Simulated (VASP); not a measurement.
Data:

```yaml
crystal:
  lattice:
    - [3.88053, 0.00000, 0.00000]
    - [-1.94026, 3.36064, 0.00000]
    - [0.00000, 0.00000, 6.74846]
  atoms:
    - { symbol: Na, position: [0.00000, 0.00000, 0.00000] }
    - { symbol: Na, position: [0.00000, 0.00000, 0.50000] }
    - { symbol: Cl, position: [0.33333, 0.66667, 0.25000] }
    - { symbol: Cl, position: [0.66667, 0.33333, 0.75000] }
```

All values below come from PBEsol GGA, VASP's PBE PAW potentials (set 64) (plane waves; VASP). Run with 400 eV cut-off, 7×7×4 Γ-centred mesh, tetrahedra with Blöchl corrections, potentials Na_pv Cl.

The cores are frozen, which limits the accuracy of field gradients.

Q: Give the principal components of the electric field gradient (V/Å²) and the asymmetry η at each nucleus.

A: 
| atom | Vxx | Vyy | Vzz | η |
|---|---|---|---|---|
| Na1 | 0.4 | 0.4 | -0.7 | 0.02 |
| Na2 | 0.4 | 0.4 | -0.7 | 0.02 |
| Cl3 | -5.0 | -5.0 | 9.9 | 0.00 |
| Cl4 | -5.0 | -5.0 | 9.9 | 0.00 |

Both Na sites lie on a threefold axis, so their η is zero by symmetry; the 0.02 is numerical noise.

The structure was generated: NaCl was put into the NiAs type type (P6_3/mmc), which need not be its known phase. It was relaxed first, which changed the volume by -6 %.
